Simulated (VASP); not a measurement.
Calculation: PBEsol GGA, VASP's PBE PAW potentials (set 64) (plane waves; VASP).

A VASP calculation is set up with these files.

### INCAR
```
ALGO  =  Normal
EDIFF  =  1E-7
ENCUT  =  400
GGA  =  PS
ISIF  =  2
ISMEAR  =  -5
LASPH  =  .TRUE.
LCHARG  =  .TRUE.
LEFG  =  .TRUE.
LMAXMIX  =  4
LORBIT  =  11
LREAL  =  .FALSE.
LWAVE  =  .FALSE.
NEDOS  =  601
NELM  =  100
PREC  =  Accurate
SYSTEM  =  TiTe
```

File KPOINTS:
```
Automatic mesh
0
Gamma
11 11 4
0 0 0
```

File POSCAR:
```
TiTe
1
    3.5258222090     0.0000000000     0.0000000000
   -1.7629111045     3.0534515810     0.0000000000
    0.0000000000     0.0000000000     8.9247611858
Ti Te
2 2
Direct
  0.3333330000   0.6666670000   0.0364360371
  0.6666670000   0.3333330000   0.5364360371
  0.3333330000   0.6666670000   0.3385639629
  0.6666670000   0.3333330000   0.8385639629
```

POTCAR, in this order: Ti_sv Te (PBE.64 set). Program: vasp_std.

Output

File OSZICAR:
```
       N       E                     dE             d eps       ncg     rms          rms(c)
DAV:   1     0.340634022095E+03    0.34063E+03   -0.15463E+04  2144   0.141E+03
DAV:   2     0.175651791339E+02   -0.32307E+03   -0.31884E+03  2186   0.432E+02
DAV:   3    -0.237155636499E+02   -0.41281E+02   -0.40966E+02  3828   0.132E+02
DAV:   4    -0.274478577395E+02   -0.37323E+01   -0.37252E+01  3086   0.344E+01
DAV:   5    -0.276959343258E+02   -0.24808E+00   -0.24799E+00  3048   0.761E+00    0.144E+01
DAV:   6    -0.251916105594E+02    0.25043E+01   -0.41299E+01  2798   0.445E+01    0.716E+00
DAV:   7    -0.244932875558E+02    0.69832E+00   -0.11481E+01  2840   0.214E+01    0.374E+00
DAV:   8    -0.243965242516E+02    0.96763E-01   -0.92739E-01  2930   0.655E+00    0.130E+00
DAV:   9    -0.243967718843E+02   -0.24763E-03   -0.52188E-02  3004   0.169E+00    0.766E-01
DAV:  10    -0.243941435124E+02    0.26284E-02   -0.24847E-02  2922   0.110E+00    0.428E-01
DAV:  11    -0.243944158051E+02   -0.27229E-03   -0.12484E-03  3060   0.276E-01    0.156E-01
DAV:  12    -0.243942956225E+02    0.12018E-03   -0.14540E-03  2936   0.248E-01    0.521E-02
DAV:  13    -0.243942897780E+02    0.58445E-05   -0.45255E-05  2664   0.506E-02    0.389E-02
DAV:  14    -0.243942843181E+02    0.54599E-05   -0.90539E-06  2798   0.214E-02    0.117E-02
DAV:  15    -0.243942842207E+02    0.97396E-07   -0.39752E-07  2198   0.447E-03
   1 F= -.24394284E+02 E0= -.24394284E+02  d E =0.000000E+00
```

OUTCAR:
```
------------------------ aborting loop because EDIFF is reached ----------------------------------------
  FORCE on cell =-STRESS in cart. coord.  units (eV):
  Direction    XX          YY          ZZ          XY          YZ          ZX
  --------------------------------------------------------------------------------------
  Total       -0.0192224     -0.0192224     -0.0610315      0.0000000     -0.0000000      0.0000000
  in kB       -0.3205314     -0.3205314     -1.0176924      0.0000000     -0.0000000      0.0000000
  external PRESSURE =      -0.5529184 kB  Pullay stress =       0.0000000 kB
  volume of cell :       96.08
      direct lattice vectors                 reciprocal lattice vectors
     3.525822209  0.000000000  0.000000000     0.283621788  0.163749117  0.000000000
    -1.762911105  3.053451581  0.000000000     0.000000000  0.327498234  0.000000000
     0.000000000  0.000000000  8.924761186     0.000000000  0.000000000  0.112047816
 POSITION                                       TOTAL-FORCE (eV/Angst)
 -----------------------------------------------------------------------------------
     -0.00000      2.03564      0.32518         0.000000     -0.000000      0.004500
      1.76291      1.01782      4.78756        -0.000000      0.000000      0.004500
     -0.00000      2.03564      3.02160         0.000000     -0.000000     -0.004500
      1.76291      1.01782      7.48398        -0.000000      0.000000     -0.004500
 -----------------------------------------------------------------------------------
    total drift:                               -0.003375      0.001949     -0.000456
  FREE ENERGIE OF THE ION-ELECTRON SYSTEM (eV)
  ---------------------------------------------------
  free  energy   TOTEN  =       -24.3942842207 eV

  energy  without entropy=      -24.3942842207  energy(sigma->0) =      -24.39428422

 total charge

# of ion       s       p       d       tot
------------------------------------------
    1        2.165   6.089   1.944  10.198
    2        2.165   6.089   1.944  10.198
    3        1.360   2.072   0.069   3.501
    4        1.360   2.072   0.069   3.501
--------------------------------------------------
tot          7.049  16.323   4.026  27.398
```
(Selected blocks of OUTCAR.)

**OUTCAR**
```
 val. band max:        7.5525138733   @ k =   0.2727   0.1818   0.0000

 cond. band min:       7.4937104941   @ k =   0.2727  -0.0000   0.0000


 Fermi energy:         7.5371092656

 k-point     1 :       0.0000    0.0000    0.0000
  band No.  band energies     occupation
      1     -49.3898      2.00000
      2     -49.3896      2.00000
      3     -25.7582      2.00000
      4     -25.7514      2.00000
      5     -25.7514      2.00000
      6     -25.7506      2.00000
      7     -25.7506      2.00000
      8     -25.7494      2.00000
      9      -5.4430      2.00000
     10      -5.0081      2.00000
     11       1.5680      2.00000
     12       3.4629      2.00000
     13       6.6173      2.00000
     14       6.7037      2.00000
     15       6.7037      2.00000
     16       7.0587      2.00000
     17       7.0587      2.00000
     18       7.0850      2.00000
     19       8.1979      0.00000
     20       8.1979      0.00000
     21       8.4658      0.00000
     22       8.4658      0.00000

 k-point     2 :       0.0909   -0.0000    0.0000
  band No.  band energies     occupation
      1     -49.3891      2.00000
      2     -49.3890      2.00000
      3     -25.7597      2.00000
      4     -25.7576      2.00000
      5     -25.7549      2.00000
      6     -25.7529      2.00000
      7     -25.7521      2.00000
      8     -25.7478      2.00000
      9      -5.3374      2.00000
     10      -4.9126      2.00000
     11       1.6956      2.00000
     12       3.5276      2.00000
     13       6.1713      2.00000
     14       6.5766      2.00000
     15       6.6457      2.00000
     16       6.9218      2.00000
     17       7.0394      2.00000
     18       7.1857      2.00000
     19       8.0827      0.00000
     20       8.2056      0.00000
     21       8.3943      0.00000
     22       8.4571      0.00000

 k-point     3 :       0.1818   -0.0000    0.0000
  band No.  band energies     occupation
      1     -49.3875      2.00000
...
```

For a metal the tetrahedron method with Blöchl corrections gives inexact stress and forces. Unless said otherwise, spin-orbit coupling is left out, though it shifts the bands of the heavy elements here.

The structure was generated: TiTe was put into the wurtzite type (P6_3mc), which need not be its known phase. It was relaxed first, which changed the volume by -41 %.
